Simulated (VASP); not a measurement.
# CaCuF4 (P4/mmm) in VASP: further runs

The runs below take CaCuF4 through single point, with PBE.

Everything below comes from runs of VASP 6.6.1. Logs are shortened: lines on timing, memory, paths and dates and some standing lists are left out, and cuts for length are marked.

## 1. The cell of the first run

The structure is tetragonal, space group P4/mmm (No. 123). Conventional cell: a = 3.600 Å, b = 3.600 Å, c = 7.493 Å, α = 90.00°, β = 90.00°, γ = 90.00°. Ca (site symmetry 4/mmm) has 8 F at 2.80 Å and 4 Ca at 3.60 Å within 3.7 Å. Cu (site symmetry 4/mmm) has 4 F at 1.80 Å within 2.4 Å. F (site symmetry 4mm) has 5 F at 2.32 to 3.15 Å and 1 Cu at 2.59 Å and 4 Ca at 2.80 Å within 3.2 Å. F (site symmetry mmm) has 2 Cu at 1.80 Å within 2.4 Å.

## 2. Single point, PBE

The input, INCAR:

```
SYSTEM = CaCuF4
PREC = Accurate
ENCUT = 600
EDIFF = 1E-6
ISMEAR = 0
SIGMA = 0.1
LREAL = .FALSE.
LASPH = .TRUE.
NELM = 120
ALGO = Normal
ISIF = 2
LWAVE = .FALSE.
LCHARG = .FALSE.
GGA = PE
NBANDS = 34
GGA_COMPAT = .FALSE.
```

The input, KPOINTS:

```
Automatic mesh
0
G
  10 10 6
  0 0 0
```

The input, POSCAR:

```
CaCuF4
1.0
    3.6001446230      0.0000000000      0.0000000000
    0.0000000000      3.6001446230      0.0000000000
    0.0000000000      0.0000000000      7.4930320807
Ca Cu F
1 1 4
Direct
    0.5000000000      0.5000000000      0.5000000000
    0.0000000000      0.0000000000      0.0000000000
    0.0000000000      0.0000000000      0.6547834691
    0.5000000000      0.0000000000      0.0000000000
    0.0000000000      0.5000000000      0.0000000000
    0.0000000000      0.0000000000      0.3452165309
```

Potentials or basis: VASP PAW PBE potentials, release 64 (Ca_sv, Cu, F).

Launch:

```sh
> cat potpaw_PBE.64/Ca_sv/POTCAR potpaw_PBE.64/Cu/POTCAR potpaw_PBE.64/F/POTCAR > POTCAR
> mpirun -np 1 vasp_std > vasp.out
```

OUTCAR:

```text
SYSTEM = CaCuF4
   PREC = Accurate
   ENCUT = 600
   EDIFF = 1E-6
   ISMEAR = 0
   LREAL = .FALSE.
   LASPH = .TRUE.
   NELM = 120
   ISIF = 2
   GGA = PE

 ion  position               nearest neighbor table
   1  0.500  0.500  0.500-
   2  0.000  0.000  0.000-   4 1.80   5 1.80   5 1.80   4 1.80
   3  0.000  0.000  0.655-
   4  0.500  0.000  0.000-   2 1.80   2 1.80
   5  0.000  0.500  0.000-   2 1.80   2 1.80
   6  0.000  0.000  0.345-

  LATTYP: Found a simple tetragonal cell.
 ALAT       =     3.6001446230
 C/A-ratio  =     2.0813141874

  Lattice vectors:

 A1 = (   3.6001446230,   0.0000000000,   0.0000000000)
 A2 = (   0.0000000000,   3.6001446230,   0.0000000000)
 A3 = (   0.0000000000,   0.0000000000,   7.4930320807)

Analysis of symmetry for initial positions (statically):
=====================================================================
 Subroutine PRICEL returns:
 Original cell was already a primitive cell.

 Routine SETGRP: Setting up the symmetry group for a
 simple tetragonal supercell.

 Subroutine GETGRP returns: Found 16 space group operations
 (whereof 16 operations were pure point group operations)
 out of a pool of 16 trial point group operations.

The static configuration has the point symmetry D_4h.

Analysis of symmetry for dynamics (positions and initial velocities):
=====================================================================
 Subroutine PRICEL returns:
 Original cell was already a primitive cell.

 Routine SETGRP: Setting up the symmetry group for a
 simple tetragonal supercell.

 Subroutine GETGRP returns: Found 16 space group operations
 (whereof 16 operations were pure point group operations)
 out of a pool of 16 trial point group operations.

The dynamic configuration has the point symmetry D_4h.

 Subroutine INISYM returns: Found 16 space group operations
 (whereof 16 operations are pure point group operations),
 and found     1 'primitive' translations

----------------------------------------------------------------------------------------

                                     Primitive cell

  volume of cell :      97.1175

  direct lattice vectors                    reciprocal lattice vectors
     3.600144623  0.000000000  0.000000000     0.277766619  0.000000000  0.000000000
     0.000000000  3.600144623  0.000000000     0.000000000  0.277766619  0.000000000
     0.000000000  0.000000000  7.493032081     0.000000000  0.000000000  0.133457323

  length of vectors
     3.600144623  3.600144623  7.493032081     0.277766619  0.277766619  0.133457323

  position of ions in fractional coordinates (direct lattice)
     0.500000000  0.500000000  0.500000000
     0.000000000  0.000000000  0.000000000
     0.000000000  0.000000000  0.654783469
     0.500000000  0.000000000  0.000000000
     0.000000000  0.500000000  0.000000000
     0.000000000  0.000000000  0.345216531

  ion indices of the primitive-cell ions
   primitive index   ion index
                 1           1
                 2           2
                 3           3
                 4           4
                 5           5
                 6           6

----------------------------------------------------------------------------------------

 KPOINTS: Automatic mesh

Automatic generation of k-mesh.
 Grid dimensions read from file:
 generate k-points for:   10   10    6

 Generating k-lattice:

  Cartesian coordinates                     Fractional coordinates (reciprocal lattice)
     0.027776662  0.000000000  0.000000000     0.100000000  0.000000000  0.000000000
     0.000000000  0.027776662  0.000000000     0.000000000  0.100000000  0.000000000
     0.000000000  0.000000000  0.022242887     0.000000000  0.000000000  0.166666667

  Length of vectors
     0.027776662  0.027776662  0.022242887

  Shift w.r.t. Gamma in fractional coordinates (k-lattice)
     0.000000000  0.000000000  0.000000000

 Subroutine IBZKPT returns following result:
 ===========================================

 Found     84 irreducible k-points:

 Following reciprocal coordinates:
            Coordinates               Weight
  0.000000  0.000000  0.000000      1.000000
  0.100000  0.000000  0.000000      4.000000
  0.200000  0.000000  0.000000      4.000000
  0.300000  0.000000  0.000000      4.000000
  0.400000  0.000000  0.000000      4.000000
  0.500000  0.000000  0.000000      2.000000
[... 16 lines left out ...]
  0.100000  0.000000  0.166667      8.000000
  0.200000  0.000000  0.166667      8.000000
 [... further k-points ...]
   k-points           NKPTS =     84   k-points in BZ     NKDIM =     84   number of bands    NBANDS=     34
   number of dos      NEDOS =    301   number of ions     NIONS =      6
   total plane-waves  NPLWV =  54000
   dimension x,y,z NGX =    30 NGY =   30 NGZ =   60
   dimension x,y,z NGXF=    60 NGYF=   60 NGZF=  120
   ions per type =               1   1   4
   NGX,Y,Z   is equivalent  to a cutoff of  13.85, 13.85, 13.31 a.u.
   NGXF,Y,Z  is equivalent  to a cutoff of  27.71, 27.71, 26.62 a.u.
 SYSTEM =  CaCuF4
   PREC   = accura    normal or accurate (medium, high low for compatibility)
   ISTART =      0    job   : 0-new  1-cont  2-samecut
   ICHARG =      2    charge: 1-file 2-atom 10-const
   ISPIN  =      1    spin polarized calculation?
   LNONCOLLINEAR =      F non collinear calculations
   LSORBIT =      F    spin-orbit coupling
   LASPH  =      T    aspherical Exc in radial PAW
   ENCUT  =  600.0 eV  44.10 Ry    6.64 a.u.   7.19  7.19 14.97*2*pi/ulx,y,z
   NELM   =    120;   NELMIN=  2; NELMDL= -5     # of ELM steps
   EDIFF  = 0.1E-05   stopping-criterion for ELM
   LREAL  =      F    real-space projection
   EDIFFG = 0.1E-04   stopping-criterion for IOM
   NSW    =      0    number of steps for IOM
   IBRION =     -1    ionic relax: 0-MD 1-quasi-New 2-CG
   NFREE  =      0    steps in history (QN), initial steepest desc. (CG)
   ISIF   =      2    stress and relaxation
   ISYM   =      2    0-nonsym 1-usesym 2-fastsym
   POTIM  = 0.5000    time-step for ionic-motion
   TEBEG  =    0.0;   TEEND  =   0.0 temperature during run
   PSTRESS=    0.0 pullay stress
   NELECT =      49.0000    total number of electrons
   NUPDOWN=      -1.0000    fix difference up-down
   EMIN   =  10.00;   EMAX   =-10.00  energy-range for DOS
   EFERMI =   0.00;   METHOD = LEGACY
   ISMEAR =     0;   SIGMA  =   0.10  broadening in eV -4-tet -1-fermi 0-gaus
   EFERMI_NEDOS =   21; number of points for ismear=-14 and -15
   IALGO  =     38    algorithm
   IMIX   =      4    mixing-type and parameters
     AMIX     =   0.40;   BMIX     =  1.00
     AMIX_MAG =   1.60;   BMIX_MAG =  1.00
  volume/ion in A,a.u.               =      16.19       109.23
  Fermi-wavevector in a.u.,A,eV,Ry     =   1.303290  2.462861 23.110374  1.698565
  Thomas-Fermi vector in A             =   2.434302
   LORBIT       =      0    0 simple, 1 ext, 2 COOP (PROOUT), +10 PAW based schemes
   GGA     = PE    functional components
   LHFCALC =     F    Hartree Fock is set to
   AEXX    =    0.0000 exact exchange contribution
   IVDW    =     0    specifies the selected vdW correction
   LEPSILON=     F    determine dielectric tensor
   LRPA    =     F    only Hartree local field effects (RPA)
 non-spin polarized calculation
 Gauss-broadening in eV      SIGMA  =   0.10
  energy-cutoff  :      600.00
  volume of cell :       97.12
 maximum number of plane-waves:      3272
 NGX is ok and might be reduce to    30
   NGX = 15   NGY = 15   NGZ = 29

 number of electron      48.9999976 magnetization

 Free energy of the ion-electron system (eV)
  ---------------------------------------------------
  ext. energy  EPLUGINS =         0.00000000
  ---------------------------------------------------
  free energy    TOTEN  =       -26.11821856 eV

  energy without entropy =      -26.11221889  energy(sigma->0) =      -26.11521872

 E-fermi :   1.4193     XC(G=0):  -8.5846

 val. band max:        1.4021416159   @ k =   0.4000   0.1000   0.5000
 cond. band min:       1.4360213207   @ k =   0.5000   0.1000   0.0000
 fundamental gap:      0.0338797048
 Fermi energy:         1.4192659273

 k-point     1 :       0.0000    0.0000    0.0000
  band No.  band energies     occupation
      1     -41.4772      2.00000
      2     -22.4598      2.00000
      3     -22.4176      2.00000
      4     -22.3164      2.00000
      5     -22.3164      2.00000
      6     -21.5310      2.00000
[... 26 lines left out ...]
     33       7.2631      0.00000
     34      12.4881      0.00000

 k-point     2 :       0.1000    0.0000    0.0000
  band No.  band energies     occupation
      1     -41.4760      2.00000
      2     -22.4532      2.00000
      3     -22.3914      2.00000
      4     -22.3492      2.00000
      5     -22.3149      2.00000
      6     -21.5417      2.00000
[... 26 lines left out ...]
     33       7.4266      0.00000
     34      12.4384      0.00000

 k-point     3 :       0.2000    0.0000    0.0000
  band No.  band energies     occupation
      1     -41.4729      2.00000
      2     -22.4448      2.00000
      3     -22.4359      2.00000
      4     -22.3111      2.00000
      5     -22.2989      2.00000
      6     -21.5746      2.00000
[... 26 lines left out ...]
     33       7.8909      0.00000
     34      11.5398      0.00000

 k-point     4 :       0.3000    0.0000    0.0000
  band No.  band energies     occupation
      1     -41.4690      2.00000
      2     -22.5397      2.00000
      3     -22.4140      2.00000
      4     -22.3063      2.00000
      5     -22.1779      2.00000
      6     -21.6318      2.00000
[... 26 lines left out ...]
     33       8.5689      0.00000
     34      10.0891      0.00000

 k-point     5 :       0.4000    0.0000    0.0000
  band No.  band energies     occupation
      1     -41.4659      2.00000
      2     -22.6100      2.00000
      3     -22.3959      2.00000
      4     -22.3024      2.00000
      5     -22.0476      2.00000
      6     -21.7093      2.00000
[... 621 lines left out ...]
 k-point    22 :       0.0000    0.0000    0.1667
  band No.  band energies     occupation
      1     -41.4772      2.00000
      2     -22.4642      2.00000
      3     -22.4125      2.00000
      4     -22.3164      2.00000
      5     -22.3164      2.00000
      6     -21.5310      2.00000
[... 26 lines left out ...]
     33       7.7504      0.00000
     34      11.8925      0.00000

 k-point    23 :       0.1000    0.0000    0.1667
  band No.  band energies     occupation
      1     -41.4760      2.00000
      2     -22.4560      2.00000
      3     -22.3873      2.00000
      4     -22.3500      2.00000
      5     -22.3149      2.00000
      6     -21.5417      2.00000
[... 26 lines left out ...]
     33       7.9220      0.00000
     34      11.8755      0.00000

 k-point    24 :       0.2000    0.0000    0.1667
  band No.  band energies     occupation
      1     -41.4729      2.00000
      2     -22.4443      2.00000
      3     -22.4366      2.00000
      4     -22.3111      2.00000
      5     -22.2983      2.00000
      6     -21.5746      2.00000
[... 26 lines left out ...]
     33       8.3738      0.00000
     34      11.6078      0.00000

 [... further k-points ...]

------------------------ aborting loop because EDIFF is reached ----------------------------------------

  FORCE on cell =-STRESS in cart. coord.  units (eV):
  Direction    XX          YY          ZZ          XY          YZ          ZX
  --------------------------------------------------------------------------------------
  -------------------------------------------------------------------------------------
  Total        0.2629534      0.2629534     -0.2335320      0.0000000     -0.0000000      0.0000000
  in kB        4.3380233      4.3380233     -3.8526492      0.0000000     -0.0000000      0.0000000
  external PRESSURE =       1.6077991 kB  Pullay stress =       0.0000000 kB

 VOLUME and BASIS-vectors are now :
 -----------------------------------------------------------------------------
  energy-cutoff  :      600.00
  volume of cell :       97.12
      direct lattice vectors                 reciprocal lattice vectors
     3.600144623  0.000000000  0.000000000     0.277766619  0.000000000  0.000000000
     0.000000000  3.600144623  0.000000000     0.000000000  0.277766619  0.000000000
     0.000000000  0.000000000  7.493032081     0.000000000  0.000000000  0.133457323

 POSITION                                       TOTAL-FORCE (eV/Angst)
 -----------------------------------------------------------------------------------
      1.80007      1.80007      3.74652         0.000000     -0.000000      0.000000
      0.00000      0.00000      0.00000         0.000000     -0.000000      0.000000
      0.00000      0.00000      4.90631         0.000000     -0.000000      0.005935
      1.80007      0.00000      0.00000         0.000000     -0.000000      0.000000
      0.00000      1.80007      0.00000         0.000000     -0.000000      0.000000
      0.00000      0.00000      2.58672        -0.000000      0.000000     -0.005935
 -----------------------------------------------------------------------------------
    total drift:                                0.000000     -0.000000      0.000000

  FREE ENERGIE OF THE ION-ELECTRON SYSTEM (eV)
  ---------------------------------------------------
  free  energy   TOTEN  =       -26.1182185555 eV

  energy  without entropy=      -26.1122188872  energy(sigma->0) =      -26.11521872
```

Run time: 6.4 min. Hardware: 1 thread of Oxide Virtual Turin-like, shared host; peak memory 0.41 GiB.

What came out:

- Free energy: -26.1182 eV
- Pressure: 0.2 GPa
- Largest force: 0.006 eV/Å
- Band gap on the k mesh: zero (an odd number of electrons rules out a gap without spin polarisation)

Forces in eV/Å, atoms in the order of the input:
```
Ca   0.000  0.000  0.000
Cu   0.000  0.000  0.000
F    0.000  0.000  0.006
F    0.000  0.000  0.000
F    0.000  0.000  0.000
F    0.000  0.000 -0.006
```

Stress tensor (GPa, compression positive):
```
 0.43  0.00  0.00
 0.00  0.43  0.00
 0.00  0.00 -0.39
```

Caveat: an odd number of electrons without spin polarisation forces a metal; a magnetic or distorted state may lie lower. With open d or f shells a metallic result of PBE can be an artefact of self-interaction; +U or a hybrid may open a gap.

(Part 1 of 2 ends here.)

The gap in the log of VASP goes by the Fermi energy; the results here count the filled bands.